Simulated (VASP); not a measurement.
Level of theory: PBE GGA with D3 dispersion (Becke-Johnson damping), VASP's PBE PAW potentials (set 64) (plane waves; VASP).

The input files of a VASP run:

File POSCAR:
```
Cr
1
    2.7728591195     0.0000000000     0.0000000000
    0.0000000000     2.7728591195     0.0000000000
    0.0000000000     0.0000000000     2.7728591195
Cr
2
Direct
  1.0000000000   1.0000000000   1.0000000000
  0.5000000000   0.5000000000   0.5000000000
```

**KPOINTS**
```
Automatic mesh
0
Gamma
13 13 13
0 0 0
```

### INCAR
```
SYSTEM=Cr
PREC=Accurate; ENCUT=520; LREAL=F
LASPH=T
EDIFF=1E-7; NELM=100; ALGO=Normal
LMAXMIX=4
ISMEAR=1; SIGMA=0.1
GGA=PE; IVDW=12
MAGMOM=0.9 -0.9
ISPIN=2
ISIF=2
LWAVE=F; LCHARG=F; LORBIT=10
```

POTCAR, in this order: Cr_pv (PBE.64 set). Program: vasp_std.

Task: What will the output report for the number of irreducible k-points (NKPTS), largest plane-wave count, number of space-group operations, FFT grid (NGX, NGY, NGZ)?

Result: 
number of irreducible k-points (NKPTS): 84
largest plane-wave count: 587
number of space-group operations: 48
FFT grid (NGX, NGY, NGZ): 24 × 24 × 24

The crystal is bcc Cr, started with antiferromagnetic moments, which vanish in this run (0.001 μB per site at the end). This cell is one point of a volume scan, at 0.94 of the reference volume.
